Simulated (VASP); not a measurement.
```
CoO
1.0
    4.26000     2.13000     2.13000
    2.13000     4.26000     2.13000
    2.13000     2.13000     4.26000
Co O
2 2
Direct
  0.00000   0.00000   0.00000
  0.50000   0.50000   0.50000
  0.25000   0.25000   0.25000
  0.75000   0.75000   0.75000
```
Starting moments (μB, in the order of the record's atoms Co Co O O): 3.0 -3.0 0.0 0.0.

The base run (VASP): PBE GGA, plane waves, VASP's PBE PAW potentials (set 64). Run with 520 eV cut-off, 8×8×8 Γ-centred mesh, Gaussian smearing of 0.050 eV, potentials Co O.

One setting is varied; ΔE counts from the highest cut-off, ENCUT = 725. The base run took about 3 core-minutes. Times come from single runs on busy shared machines, so they are rough: good to a factor of about 2.

The pressure holds a Pulay error that falls with the cut-off, as the column shows.

| setting | cost over the base run | electronic steps | ΔE (meV/atom) | pressure (GPa) |
|---|---|---|---|---|
| ENCUT = 250 | about 1/3 | 20 | -131.3 | -95.91 |
| ENCUT = 275 | about 1/3 | 21 | -79.4 | -63.36 |
| ENCUT = 325 | about 1/3 | 21 | -46.0 | -28.42 |
| ENCUT = 350 | about 1/2 | 23 | -23.0 | -19.41 |
| base run | reference | 23 | 2.4 | -3.67 |
| ENCUT = 650 | within a factor of 2 | 22 | 0.8 | -3.95 |
| ENCUT = 725 | within a factor of 2 | 22 | 0.0 | -3.83 |
| ENCUT = 625 | about 2 times | 24 | 1.2 | -3.91 |

Left out are runs that failed, have no time on record or changed the cell.

The compound is CoO in the rock salt, AFM-II order structure. The cell was not relaxed at this level.
